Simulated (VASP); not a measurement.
VASP runs on K2S (antifluorite) share one base input (PBE GGA, plane waves, VASP's PBE PAW potentials (set 64)) and change the settings named in each case.

INCAR:
```
NELM = 100   # most electronic steps
ENCUT = 400
LREAL = F
EDIFF = 1E-6
LWAVE = F
SIGMA = 0.05   # width (eV)
PREC = Accurate
ISIF = 2
SYSTEM = K2S
ISMEAR = 0   # Gaussian
ALGO = Normal   # blocked Davidson
GGA = PE   # PBE
LCHARG = F
LASPH = T   # aspherical one-centre terms
```

**POSCAR**
```
K2S
1
    0.0000000000     3.7050000000     3.7050000000
    3.7050000000     0.0000000000     3.7050000000
    3.7050000000     3.7050000000     0.0000000000
K S
2 1
Direct
  0.2500000000   0.2500000000   0.2500000000
  0.7500000000   0.7500000000   0.7500000000
  0.0000000000   0.0000000000   0.0000000000
```

KPOINTS:
```
Automatic mesh
0
Gamma
5 5 5
0 0 0
```

POTCAR, in this order: K_sv S (PBE.64 set). Program: vasp_std.

```tsv
change	E(σ→0) (eV/atom)	−TS (eV)
base run	-3.1391	0.0000
NELECT = 23.5	-3.0501	-0.0184
NELECT = 23.9	?	-0.0063
NELECT = 23.98	-3.1368	-0.0017
NELECT = 24.02	?	-0.0003
NELECT = 24.1	-3.0542	-0.0017
NELECT = 24.5	-2.6927	-0.0018
```

Question: What belongs in the gaps?

Answer: 
- NELECT = 23.9, E(σ→0) (eV/atom): -3.1265
- NELECT = 24.02, E(σ→0) (eV/atom): -3.1248

Charged cells carry a uniform compensating background, and their energies depend on the zero chosen for the average potential, so they don't rank the charge states by stability. On the coarse 5×5×5 mesh the few added carriers or holes sit at a handful of k-points, so −TS and the finer energy differences depend on the mesh.

Left out are runs that ran out of time, are held back, or changed the cell or the kind of run, fixed moments of cells without a moment, rows past the twelfth, gaps on odd meshes, pressures of charged cells and columns that move by less than the noise.

The compound is K2S in the antifluorite structure. The cell was not relaxed at this level.
